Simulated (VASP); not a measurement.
Given:

```yaml
crystal:
  lattice:
    - [0.00000, 2.13377, 2.13377]
    - [2.13377, 0.00000, 2.13377]
    - [2.13377, 2.13377, 0.00000]
  atoms:
    - { symbol: Fe, position: [0.00000, 0.00000, 0.00000] }
    - { symbol: O, position: [0.50000, 0.50000, 0.50000] }
```

Computed with PBE GGA, VASP's PBE PAW potentials (set 64) (plane waves; VASP). Settings: 400 eV cut-off, 18×18×18 Γ-centred mesh, Fermi-Dirac smearing of 0.10 eV, potentials Fe O.

The run has a spin-polarised start. Other spin orders were not tried in this run.

Problem. Give the spin-up energies of bands 2 to 10 at the high-symmetry points, in eV from the Fermi level.

Solution. 
```
band      Γ      X      U      L      W
----  -----  -----  -----  -----  -----
2     -3.90  -7.56  -7.30  -8.97  -6.97
3     -3.90  -5.09  -7.14  -6.79  -6.97
4     -3.90  -5.09  -6.15  -6.79  -6.80
5     -3.88  -4.85  -3.65  -3.02  -2.99
6     -3.88  -3.25  -2.88  -3.02  -2.99
7     -3.88  -2.73  -2.59  -2.44  -2.84
8     -3.65  -2.73  -2.39  -0.22  -2.73
9     -3.65  -2.70  -1.63  -0.22  -1.64
10     0.27   5.53   7.06   4.18   7.76
```

Problem. Give the spin-down energies of bands 2 to 10 at the high-symmetry points, in eV from the Fermi level.

Solution. 
| band | Γ | X | U | L | W |
|---|---|---|---|---|---|
| 2 | -3.33 | -7.07 | -6.69 | -8.22 | -6.27 |
| 3 | -3.33 | -4.54 | -6.29 | -5.32 | -6.27 |
| 4 | -3.33 | -4.54 | -4.99 | -5.32 | -5.69 |
| 5 | -0.76 | -2.21 | -0.82 | 0.43 | -0.03 |
| 6 | -0.76 | 0.77 | 0.60 | 0.43 | -0.03 |
| 7 | -0.76 | 0.79 | 0.71 | 0.65 | 0.79 |
| 8 | 0.20 | 0.79 | 1.39 | 2.92 | 1.14 |
| 9 | 0.20 | 1.24 | 1.84 | 2.92 | 1.90 |
| 10 | 1.08 | 6.88 | 8.32 | 4.68 | 9.11 |

In this ferromagnetic state it has no gap at this level: it comes out as a metal. Real FeO is an antiferromagnetic insulator, so these bands show neither its magnetic order nor its gap.

The structure comes from a computed database's FeO entry; how it stands against other phases isn't given here. The cell was not relaxed at this level.
